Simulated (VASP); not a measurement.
# LuSb (P6_3/mmc) in VASP: a series of runs

LuSb is run at these levels: PBE; tasks: single point, relaxation of cell and atoms.

Program: VASP 6.6.1. These are calculated values, not measurements. Logs are shortened: lines on timing, memory, paths and dates and some standing lists are left out, and cuts for length are marked.

### 1 The cell of the first run

Symmetry: P6_3/mmc, No. 194, hexagonal system. Conventional cell: a = 4.306 Å, b = 4.306 Å, c = 7.237 Å, α = 90.00°, β = 90.00°, γ = 120.00°. Lu (site symmetry -3m) has 6 Sb at 3.07 Å and 2 Lu at 3.62 Å within 4.0 Å. Within 4.0 Å of Sb (site symmetry -6m2) lie 6 Lu at 3.07 Å.

### 2 Single point, PBE

INCAR

```
SYSTEM = LuSb
  ALGO = Normal
  EDIFF = 1E-6
  ENCUT = 520
  GGA = PE
  ISIF = 2
  ISMEAR = -1
  LASPH = .True.
  LCHARG = .False.
  LREAL = .False.
  LWAVE = .False.
  NBANDS = 38
  NELM = 100
  PREC = Accurate
  SIGMA = 0.02
```

KPOINTS

```
k-points
0
Gamma
  6 6 4
  0 0 0
```

POSCAR

```
LuSb
1.0
    4.3056362602      0.0000000000      0.0000000000
   -2.1528181301      3.7287903808      0.0000000000
    0.0000000000      0.0000000000      7.2374037780
Lu Sb
2 2
Direct
    0.0000000000      0.0000000000      0.0000000000
    0.0000000000      0.0000000000      0.5000000000
    0.3333333333      0.6666666667      0.2500000000
    0.6666666667      0.3333333333      0.7500000000
```

Potentials or basis: VASP PAW PBE potentials, release 64 (Lu, Sb).

Run with:

```bash
> cat potpaw_PBE.64/Lu/POTCAR potpaw_PBE.64/Sb/POTCAR > POTCAR
> mpirun -np 1 vasp_std > vasp.out
```

OUTCAR:

```text
SYSTEM = LuSb
   EDIFF = 1E-6
   ENCUT = 520
   GGA = PE
   ISIF = 2
   ISMEAR = -1
   LASPH = .True.
   LREAL = .False.
   NELM = 100
   PREC = Accurate

 ion  position               nearest neighbor table
   1  0.000  0.000  0.000-   3 3.07   4 3.07   4 3.07   3 3.07   4 3.07   3 3.07   2 3.62   2 3.62

   2  0.000  0.000  0.500-   3 3.07   4 3.07   4 3.07   3 3.07   4 3.07   3 3.07   1 3.62   1 3.62

   3  0.333  0.667  0.250-   1 3.07   2 3.07   1 3.07   2 3.07   1 3.07   2 3.07
   4  0.667  0.333  0.750-   1 3.07   2 3.07   1 3.07   2 3.07   1 3.07   2 3.07

  LATTYP: Found a hexagonal cell.
 ALAT       =     4.3056362602
 C/A-ratio  =     1.6809138860

  Lattice vectors:

 A1 = (   4.3056362602,   0.0000000000,   0.0000000000)
 A2 = (  -2.1528181301,   3.7287903808,   0.0000000000)
 A3 = (   0.0000000000,   0.0000000000,   7.2374037780)

Analysis of symmetry for initial positions (statically):
=====================================================================
 Subroutine PRICEL returns:
 Original cell was already a primitive cell.

 Routine SETGRP: Setting up the symmetry group for a
 hexagonal supercell.

 Subroutine GETGRP returns: Found 24 space group operations
 (whereof 12 operations were pure point group operations)
 out of a pool of 24 trial point group operations.

The static configuration has the point symmetry D_3d.
 The point group associated with its full space group is D_6h.

Analysis of symmetry for dynamics (positions and initial velocities):
=====================================================================
 Subroutine PRICEL returns:
 Original cell was already a primitive cell.

 Routine SETGRP: Setting up the symmetry group for a
 hexagonal supercell.

 Subroutine GETGRP returns: Found 24 space group operations
 (whereof 12 operations were pure point group operations)
 out of a pool of 24 trial point group operations.

The dynamic configuration has the point symmetry D_3d.
 The point group associated with its full space group is D_6h.

 Subroutine INISYM returns: Found 24 space group operations
 (whereof 12 operations are pure point group operations),
 and found     1 'primitive' translations

----------------------------------------------------------------------------------------

                                     Primitive cell

[... 86 lines left out ...]
   LSORBIT =      F    spin-orbit coupling
   LASPH  =      T    aspherical Exc in radial PAW
   ENCUT  =  520.0 eV  38.22 Ry    6.18 a.u.   8.01  8.01 13.46*2*pi/ulx,y,z
   NELM   =    100;   NELMIN=  2; NELMDL= -5     # of ELM steps
   EDIFF  = 0.1E-05   stopping-criterion for ELM
   LREAL  =      F    real-space projection
   EDIFFG = 0.1E-04   stopping-criterion for IOM
   NSW    =      0    number of steps for IOM
   IBRION =     -1    ionic relax: 0-MD 1-quasi-New 2-CG
   NFREE  =      0    steps in history (QN), initial steepest desc. (CG)
   ISIF   =      2    stress and relaxation
   ISYM   =      2    0-nonsym 1-usesym 2-fastsym
   POTIM  = 0.5000    time-step for ionic-motion
   TEBEG  =    0.0;   TEEND  =   0.0 temperature during run
   PSTRESS=    0.0 pullay stress
   NELECT =      60.0000    total number of electrons
   NUPDOWN=      -1.0000    fix difference up-down
   EMIN   =  10.00;   EMAX   =-10.00  energy-range for DOS
   EFERMI =   0.00;   METHOD = LEGACY
   ISMEAR =    -1;   SIGMA  =   0.02  broadening in eV -4-tet -1-fermi 0-gaus
   EFERMI_NEDOS =   21; number of points for ismear=-14 and -15
   IALGO  =     38    algorithm
   IMIX   =      4    mixing-type and parameters
     AMIX     =   0.40;   BMIX     =  1.00
     AMIX_MAG =   1.60;   BMIX_MAG =  1.00
  volume/ion in A,a.u.               =      29.05       196.03
  Fermi-wavevector in a.u.,A,eV,Ry     =   1.313397  2.481960 23.470193  1.725011
  Thomas-Fermi vector in A             =   2.443722
   LORBIT       =      0    0 simple, 1 ext, 2 COOP (PROOUT), +10 PAW based schemes
   GGA     = PE    functional components
   LHFCALC =     F    Hartree Fock is set to
   AEXX    =    0.0000 exact exchange contribution
   IVDW    =     0    specifies the selected vdW correction
   LEPSILON=     F    determine dielectric tensor
   LRPA    =     F    only Hartree local field effects (RPA)
 non-spin polarized calculation
  energy-cutoff  :      520.00
  volume of cell :      116.20
 maximum number of plane-waves:      3150
   NGX = 17   NGY = 17   NGZ = 27

 number of electron      60.0000009 magnetization

 Free energy of the ion-electron system (eV)
  ---------------------------------------------------
  ext. energy  EPLUGINS =         0.00000000
  ---------------------------------------------------
  free energy    TOTEN  =       -21.15840668 eV

  energy without entropy =      -21.15607786  energy(sigma->0) =      -21.15724227

 E-fermi :   4.5927     XC(G=0): -10.1043

 val. band max:        4.5917536563   @ k =   0.0000   0.0000   0.0000
 cond. band min:       4.6451186518   @ k =   0.0000   0.0000   0.2500
 fundamental gap:      0.0533649955
 Fermi energy:         4.5926816070

 k-point     1 :       0.0000    0.0000    0.0000
  band No.  band energies     occupation
      1     -51.9681      2.00000
      2     -51.9630      2.00000
      3     -22.6815      2.00000
      4     -22.6431      2.00000
      5     -22.6431      2.00000
      6     -22.6252      2.00000
[... 850 lines left out ...]
     37       8.7108      0.00000
     38       8.7108      0.00000

------------------------ aborting loop because EDIFF is reached ----------------------------------------

  FORCE on cell =-STRESS in cart. coord.  units (eV):
  Direction    XX          YY          ZZ          XY          YZ          ZX
  --------------------------------------------------------------------------------------
  -------------------------------------------------------------------------------------
  Total        0.1141369      0.1141369      0.1347946      0.0000000      0.0000000      0.0000000
  in kB        1.5737969      1.5737969      1.8586390      0.0000000      0.0000000      0.0000000
  external PRESSURE =       1.6687443 kB  Pullay stress =       0.0000000 kB

 VOLUME and BASIS-vectors are now :
 -----------------------------------------------------------------------------
  energy-cutoff  :      520.00
  volume of cell :      116.20
      direct lattice vectors                 reciprocal lattice vectors
     4.305636260  0.000000000  0.000000000     0.232253711  0.134091743  0.000000000
    -2.152818130  3.728790381  0.000000000     0.000000000  0.268183485  0.000000000
     0.000000000  0.000000000  7.237403778     0.000000000  0.000000000  0.138171094

 POSITION                                       TOTAL-FORCE (eV/Angst)
 -----------------------------------------------------------------------------------
      0.00000      0.00000      0.00000         0.000000      0.000000     -0.000000
      0.00000      0.00000      3.61870         0.000000      0.000000     -0.000000
     -0.00000      2.48586      1.80935         0.000000     -0.000000     -0.000000
      2.15282      1.24293      5.42805        -0.000000      0.000000      0.000000
 -----------------------------------------------------------------------------------
    total drift:                                0.000000     -0.000000      0.000000

  FREE ENERGIE OF THE ION-ELECTRON SYSTEM (eV)
  ---------------------------------------------------
  free  energy   TOTEN  =       -21.1584066821 eV

  energy  without entropy=      -21.1560778613  energy(sigma->0) =      -21.15724227
```

OSZICAR:

```text
N       E                     dE             d eps       ncg     rms          rms(c)
DAV:   1     0.437087260631E+03    0.43709E+03   -0.22296E+04  2240   0.465E+03
DAV:   2     0.355466349950E+02   -0.40154E+03   -0.38445E+03  1876   0.711E+02
DAV:   3    -0.160501719821E+02   -0.51597E+02   -0.50643E+02  1756   0.151E+02
DAV:   4    -0.215015000648E+02   -0.54513E+01   -0.54038E+01  2736   0.380E+01
DAV:   5    -0.216809374040E+02   -0.17944E+00   -0.17922E+00  2246   0.676E+00    0.840E+00
DAV:   6    -0.212205862235E+02    0.46035E+00   -0.13480E+00  2612   0.182E+01    0.462E+00
DAV:   7    -0.211587200210E+02    0.61866E-01   -0.53303E-01  2398   0.398E+00    0.123E+00
DAV:   8    -0.211574454931E+02    0.12745E-02   -0.80774E-02  2262   0.284E+00    0.274E-01
DAV:   9    -0.211579831881E+02   -0.53770E-03   -0.65988E-03  2158   0.104E+00    0.139E-01
DAV:  10    -0.211583800274E+02   -0.39684E-03   -0.13147E-03  2342   0.281E-01    0.398E-02
DAV:  11    -0.211584055061E+02   -0.25479E-04   -0.14237E-04  2178   0.836E-02    0.113E-02
DAV:  12    -0.211584081183E+02   -0.26121E-05   -0.42600E-05  2254   0.674E-02    0.679E-03
DAV:  13    -0.211584065541E+02    0.15642E-05   -0.99916E-06  2054   0.279E-02    0.171E-03
DAV:  14    -0.211584066821E+02   -0.12807E-06   -0.11132E-06  1242   0.784E-03
   1 F= -.21158407E+02 E0= -.21157242E+02  d E =-.232882E-02
```

stdout:

```text
POSCAR found type information on POSCAR LuSb
 POSCAR found :  2 types and       4 ions
 scaLAPACK will be used
 LDA part: xc-table for (Slater+PW92), standard interpolation
 POSCAR, INCAR and KPOINTS ok, starting setup
 FFT: planning ... GRIDC
 FFT: planning ... GRID_SOFT
 FFT: planning ... GRID
 WAVECAR not read
 entering main loop
```

Wall time 1.9 min (1 thread of Intel Xeon Platinum 8488C (Sapphire Rapids), shared host); peak memory 0.26 GiB.

What came out:

```yaml
Free_energy: -21.1584 eV
Pressure: 0.2 GPa
Band_gap_on_the_k_mesh: zero (bands 30 and 31 overlap by 1.16 eV)
```

Levels at points of the mesh, in eV from the Fermi level:
```tsv
k point	band 26	band 27	band 28	band 29	band 30	band 31	band 32	band 33	band 34	band 35
(0.00, 0.00, 0.00)	-1.60	-1.60	0.00	0.64	0.90	0.90	1.46	1.46	1.68	1.68
(0.50, 0.00, 0.00)	-2.53	-2.49	-1.96	-1.71	-0.72	-0.26	1.71	3.06	3.21	3.35
(0.00, 0.00, 0.50)	-2.69	-0.84	-0.84	-0.84	-0.84	1.85	1.85	2.10	2.10	2.10
(0.50, 0.00, 0.50)	-3.99	-1.63	-1.63	-1.26	-1.26	0.89	0.89	2.84	2.84	3.61
```

Caveat: spin-orbit coupling is left out, which moves the levels of the heavy elements.

### 3 Relaxation of cell and atoms, PBE

This run uses another cell than the first one, of 39.33 Å³/atom.

INCAR

```
ALGO = Normal
EDIFF = 1E-6
EDIFFG = -0.005
ENCUT = 600
GGA = PE
IBRION = 2
ISIF = 3
ISMEAR = -1
LASPH = T
LCHARG = F
LREAL = F
LWAVE = F
NELM = 100
NSW = 80
PREC = Accurate
SIGMA = 0.02
```

KPOINTS

```
k-points
0
Gamma
  6 6 4
```

POSCAR

```
LuSb
1.0
    4.8124512600      0.0000000000      0.0000000000
   -2.4062256300      4.1677050456      0.0000000000
    0.0000000000      0.0000000000      7.8442955538
Lu Sb
2 2
Direct
    0.0000000000      0.0000000000      0.0000000000
    0.0000000000      0.0000000000      0.5000000000
    0.3333333333      0.6666666667      0.2500000000
    0.6666666667      0.3333333333      0.7500000000
```

Potentials or basis: VASP PAW PBE potentials, release 64 (Lu, Sb).

Run with:

```bash
> cat potpaw_PBE.64/Lu/POTCAR potpaw_PBE.64/Sb/POTCAR > POTCAR
> mpirun -np 1 vasp_std > vasp.out
```

It took 25 min on 1 thread of Intel Xeon Platinum 8488C (Sapphire Rapids), shared host; peak memory 0.42 GiB.

Results (log left out):

```
Free energy                           : -21.1601 eV
Relaxed volume                        : 29.15 Å³/atom
Relaxed cell                          : a = 4.311 Å, b = 4.311 Å, c = 7.246 Å, α = 90.00°, β = 90.00°, γ = 120.00°
Space group after relaxing (to 0.1 Å) : P6_3/mmc (No. 194)
Energy gained by relaxing             : 401.3 meV/atom
Ionic steps                           : 9
Pressure after relaxing               : 0.0 GPa
Band gap on the k mesh                : zero (bands 30 and 31 overlap by 1.15 eV)
```

Step by step:
| step | energy change (eV) | largest force (eV/Å) | pressure (GPa) | volume (Å³) |
| --- | --- | --- | --- | --- |
| 1 | 0.0000 | 0.0000 | -9.83 | 157.33 |
| 2 | -1.4521 | 0.0000 | 5.34 | 108.54 |
| 3 | -1.5858 | 0.0000 | -0.08 | 117.01 |
| 4 | -1.5847 | 0.0000 | 0.41 | 116.28 |
| 5 | -1.6018 | 0.0000 | 0.60 | 115.88 |
| 6 | -1.6035 | 0.0000 | 0.54 | 115.73 |
| 7 | -1.6036 | 0.0000 | 0.47 | 115.68 |
| 8 | -1.6044 | 0.0000 | -0.28 | 117.19 |
| 9 | -1.6050 | 0.0000 | 0.02 | 116.62 |

Final structure:
```yaml
crystal:
  lattice:
    - [4.31077, 0.00000, 0.00000]
    - [-2.15538, 3.73324, 0.00000]
    - [0.00000, 0.00000, 7.24642]
  atoms:
    - { symbol: Lu, position: [0.00000, 0.00000, 0.00000] }
    - { symbol: Lu, position: [0.00000, 0.00000, 0.50000] }
    - { symbol: Sb, position: [0.33333, 0.66667, 0.25000] }
    - { symbol: Sb, position: [0.66667, 0.33333, 0.75000] }
```

Levels at points of the mesh, in eV from the Fermi level:
| k point | band 28 | band 29 | band 30 | band 31 | band 32 | band 33 |
| --- | --- | --- | --- | --- | --- | --- |
| (0.00, 0.00, 0.00) | 0.00 | 0.63 | 0.89 | 0.89 | 1.46 | 1.46 |
| (0.50, 0.00, 0.00) | -1.96 | -1.70 | -0.72 | -0.26 | 1.70 | 3.05 |
| (0.00, 0.00, 0.50) | -0.84 | -0.84 | -0.84 | 1.84 | 1.84 | 2.10 |
| (0.50, 0.00, 0.50) | -1.63 | -1.26 | -1.26 | 0.89 | 0.89 | 2.82 |

Caveat: the volume moved by over 15 % at a fixed basis, so the end points are rough; spin-orbit coupling is left out, which moves the levels of the heavy elements.
